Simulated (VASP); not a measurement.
Data:

```
TlBr
1.0
    3.90855     0.00000     0.00000
    0.00000     3.90855     0.00000
    0.00000     0.00000     3.90855
Tl Br
1 1
Direct
  0.00000   0.00000   0.00000
  0.50000   0.50000   0.50000
```

Method: optB88-vdW, VASP's PBE PAW potentials (set 64) (plane waves; VASP). Settings: 520 eV cut-off, 7×7×7 Γ-centred mesh, Gaussian smearing of 0.050 eV, potentials Tl_d Br.

Question: Give the stress tensor in GPa (positive for a compressed cell).

Answer: 
```
1.85  0.00  0.00
0.00  1.85  0.00
0.00  0.00  1.85
```
The pressure is its mean diagonal, 1.85 GPa.

The compound is TlBr in the CsCl type structure. This cell is one point of a volume scan, at 0.94 of the reference volume.
